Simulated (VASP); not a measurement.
All values below come from PBEsol GGA, VASP's PBE PAW potentials (set 64) (plane waves; VASP).

The input files of a VASP run:

INCAR:
```
SYSTEM = Sr
PREC = Accurate; ENCUT = 400; LREAL = .False.
LASPH = .True.
EDIFF = 1E-6; NELM = 100; ALGO = Normal
LMAXMIX = 4
ISMEAR = 0; SIGMA = 0.05
GGA = PS
IBRION = 2; NSW = 60; ISIF = 3
EDIFFG = -0.01
LWAVE = .False.; LCHARG = .False.
```

POSCAR:
```
Sr
1
   -0.0000000000     2.9570823780     2.9570823780
    2.9570823780     0.0000000000     2.9570823780
    2.9570823780     2.9570823780     0.0000000000
Sr
1
Direct
  0.0000000000   0.0000000000   0.0000000000
```

### KPOINTS
```
Automatic mesh
0
Gamma
7 7 7
0 0 0
```

POTCAR, in this order: Sr_sv (PBE.64 set). Program: vasp_std.

Problem. Predict the energy per atom (σ→0).

Solution. 
| Quantity | Result |
|---|---|
| energy per atom (σ→0) | -1.840 eV/atom |

### OSZICAR
```
...
       N       E                     dE             d eps       ncg     rms          rms(c)
DAV:   1    -0.184202735089E+01   -0.43187E-03   -0.99311E-03   466   0.814E-01    0.173E-01
DAV:   2    -0.184168680481E+01    0.34055E-03   -0.70800E-04   395   0.250E-01    0.580E-02
DAV:   3    -0.184159314483E+01    0.93660E-04   -0.56495E-04   535   0.146E-01    0.616E-02
DAV:   4    -0.184161136095E+01   -0.18216E-04   -0.91887E-06   434   0.284E-02    0.281E-02
DAV:   5    -0.184162277267E+01   -0.11412E-04   -0.45858E-05   499   0.409E-02    0.687E-03
DAV:   6    -0.184162255697E+01    0.21570E-06   -0.31201E-07   225   0.427E-03
   2 F= -.18416226E+01 E0= -.18404374E+01  d E =-.276477E-04
```

The compound is Sr in the fcc structure. This run relaxes it. Symmetry was kept, so distortions that lower it aren't found. The start is the result of an earlier pass.
